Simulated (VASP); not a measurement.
All values below come from PBE GGA with D3 dispersion (zero damping), VASP's PBE PAW potentials (set 64) (plane waves; VASP 6.6.1).

The input files of a VASP run:

File POSCAR:
```
SnTe
4.4479740
  0.0000000000   0.7071068467   0.7071068467
  0.7071068467   0.0000000000   0.7071068467
  0.7071068467   0.7071068467   0.0000000000
Sn Te
1 1
Direct
  0.0000000000   0.0000000000   0.0000000000
  0.5000000000   0.5000000000   0.5000000000
```

### KPOINTS
```
kpoints
0
G
  7 7 7
```

**INCAR**
```
SYSTEM = SnTe
PREC = Accurate
ENCUT = 520
EDIFF = 1E-7
NELM = 100
ALGO = Normal
LREAL = .FALSE.
LASPH = .TRUE.
ISMEAR = 0
SIGMA = 0.05
GGA = PE
IVDW = 11
LMAXMIX = 4
LWAVE = .FALSE.
LCHARG = .FALSE.
ISIF = 2
```

POTCAR, in this order: Sn_d Te (PBE.64 set). Program: vasp_std.

The resulting files:

File OUTCAR:
```
 ion  position               nearest neighbor table
   1  0.000  0.000  0.000-   2 3.15   2 3.15   2 3.15   2 3.15   2 3.15   2 3.15
   2  0.500  0.500  0.500-   1 3.15   1 3.15   1 3.15   1 3.15   1 3.15   1 3.15
  LATTYP: Found a face centered cubic cell.
 ALAT       =     6.2903857386
 Subroutine PRICEL returns:
 Original cell was already a primitive cell.
 Subroutine GETGRP returns: Found 48 space group operations
The static configuration has the point symmetry O_h .
The dynamic configuration has the point symmetry O_h .
 Subroutine INISYM returns: Found 48 space group operations
 Subroutine IBZKPT returns following result:
 Found     20 irreducible k-points:

 Following reciprocal coordinates:
            Coordinates               Weight
  0.000000  0.000000  0.000000      1.000000
  0.142857  0.000000  0.000000      8.000000
  0.285714  0.000000  0.000000      8.000000
  0.428571  0.000000  0.000000      8.000000
  0.142857  0.142857  0.000000      6.000000
  0.285714  0.142857  0.000000     24.000000
  0.428571  0.142857  0.000000     24.000000
 -0.428571  0.142857  0.000000     24.000000
 -0.285714  0.142857  0.000000     24.000000
 -0.142857  0.142857  0.000000     12.000000
  0.285714  0.285714  0.000000      6.000000
  0.428571  0.285714  0.000000     24.000000
 -0.428571  0.285714  0.000000     24.000000
 -0.285714  0.285714  0.000000     12.000000
  0.428571  0.428571  0.000000      6.000000
 -0.428571  0.428571  0.000000     12.000000
  0.428571  0.285714  0.142857     24.000000
 -0.428571  0.285714  0.142857     48.000000
 -0.428571  0.428571  0.142857     24.000000
 -0.285714  0.428571  0.142857     24.000000
   k-points           NKPTS =     20   k-points in BZ     NKDIM =     20   number of bands    NBANDS=     14
   number of dos      NEDOS =    301   number of ions     NIONS =      2
   total plane-waves  NPLWV =  46656
   dimension x,y,z NGX =    36 NGY =   36 NGZ =   36
...
```

File OSZICAR:
```
       N       E                     dE             d eps       ncg     rms          rms(c)
DAV:   1     0.128152797939E+03    0.12815E+03   -0.97785E+03   560   0.167E+03
DAV:   2     0.359305318700E+01   -0.12456E+03   -0.12279E+03   590   0.389E+02
DAV:   3    -0.729491562173E+01   -0.10888E+02   -0.10809E+02   740   0.101E+02
DAV:   4    -0.757722164560E+01   -0.28231E+00   -0.28222E+00   632   0.179E+01
DAV:   5    -0.758927546591E+01   -0.12054E-01   -0.12054E-01   792   0.360E+00    0.483E+00
DAV:   6    -0.754060682898E+01    0.48669E-01   -0.12473E-01   700   0.272E+00    0.307E+00
DAV:   7    -0.754217973935E+01   -0.15729E-02   -0.52566E-02   700   0.138E+00    0.759E-01
DAV:   8    -0.754217257645E+01    0.71629E-05   -0.74988E-03   650   0.801E-01    0.186E-01
DAV:   9    -0.754231063709E+01   -0.13806E-03   -0.52469E-04   676   0.251E-01    0.279E-02
DAV:  10    -0.754231153266E+01   -0.89557E-06   -0.71283E-05   646   0.838E-02    0.169E-02
DAV:  11    -0.754231753627E+01   -0.60036E-05   -0.36704E-05   602   0.534E-02    0.239E-02
DAV:  12    -0.754231703753E+01    0.49874E-06   -0.28663E-06   686   0.141E-02    0.112E-02
DAV:  13    -0.754231647514E+01    0.56239E-06   -0.69286E-07   644   0.676E-03    0.232E-03
DAV:  14    -0.754231659403E+01   -0.11889E-06   -0.20712E-07   336   0.572E-03    0.164E-03
DAV:  15    -0.754231663096E+01   -0.36932E-07   -0.33231E-08   298   0.134E-03
   1 F= -.80401888E+01 E0= -.80401888E+01  d E =-.217182E-14
```

### OUTCAR
```
------------------------ aborting loop because EDIFF is reached ----------------------------------------
 Edisp (eV)   -0.49787
  FORCE on cell =-STRESS in cart. coord.  units (eV):
  Direction    XX          YY          ZZ          XY          YZ          ZX
  --------------------------------------------------------------------------------------
  Total       0.54629     0.54629     0.54629     0.00000    -0.00000     0.00000
  in kB      14.06580    14.06580    14.06580     0.00000    -0.00000     0.00000
  external pressure =       14.07 kB  Pullay stress =        0.00 kB
  volume of cell :       62.23
      direct lattice vectors                 reciprocal lattice vectors
     0.000000000  3.145192869  3.145192869    -0.158972763  0.158972763  0.158972763
     3.145192869  0.000000000  3.145192869     0.158972763 -0.158972763  0.158972763
     3.145192869  3.145192869  0.000000000     0.158972763  0.158972763 -0.158972763
 POSITION                                       TOTAL-FORCE (eV/Angst)
 -----------------------------------------------------------------------------------
      0.00000      0.00000      0.00000         0.000000      0.000000     -0.000000
      3.14519      3.14519      3.14519         0.000000      0.000000      0.000000
 -----------------------------------------------------------------------------------
    total drift:                               -0.000000      0.000000      0.000000
  FREE ENERGIE OF THE ION-ELECTRON SYSTEM (eV)
  ---------------------------------------------------
  free  energy   TOTEN  =        -8.0401888080 eV

  energy  without entropy=       -8.0401888080  energy(sigma->0) =       -8.04018881
```
(Selected blocks of OUTCAR.)

The compound is SnTe in the rock salt structure, which distorts at low temperature. This cell is one point of a volume scan, at 0.97 of the reference volume.
